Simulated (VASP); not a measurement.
Input of a VASP 6.6.1 run:

INCAR

```
SYSTEM = ThS2
PREC     = Accurate       ! precision mode
ENCUT    = 520            ! plane-wave cutoff, eV
EDIFF    = 1E-6           ! SCF threshold, eV
ISMEAR   = 0              ! smearing method
SIGMA    = 0.05           ! smearing width, eV
LREAL    = .FALSE.        ! projectors in reciprocal space
LASPH    = .TRUE.         ! aspherical terms in the spheres
NELM     = 100            ! most SCF steps
ALGO     = Normal         ! electronic algorithm
ISIF     = 2              ! what is computed and relaxed
LWAVE    = .FALSE.        ! write WAVECAR
LCHARG   = .FALSE.        ! write CHGCAR
GGA      = PE             ! functional
NBANDS   = 19             ! bands
```

The input KPOINTS:

```
Automatic mesh
0
G
  6 6 6
  0 0 0
```

POSCAR

```
ThS2
1.0
    0.0000000000      3.5048293198      3.5048293198
    3.5048293198      0.0000000000      3.5048293198
    3.5048293198      3.5048293198      0.0000000000
Th S
1 2
Direct
    0.0000000000      0.0000000000      0.0000000000
    0.2500000000      0.2500000000      0.2500000000
    0.7500000000      0.7500000000      0.7500000000
```

Potentials or basis: VASP PAW PBE potentials, release 64 (Th, S).

Command:

```bash
$ cat potpaw_PBE.64/Th/POTCAR potpaw_PBE.64/S/POTCAR > POTCAR
$ mpirun -np 1 vasp_std > vasp.out
```

Question: Estimate the band gap on the k mesh.

Answer: 2.50 eV, indirect (least direct gap 2.52 eV).

Question: Predict the pressure.

Answer: -9.7 GPa.

Caveat: spin-orbit coupling is left out, which moves the levels of the heavy elements. A k mesh can miss the band edges.

Cost: the PBE single point behind this (3 atoms in its input) took 34 s on one MPI rank of Intel Xeon Platinum 8559C (Emerald Rapids). The host was shared with other jobs.
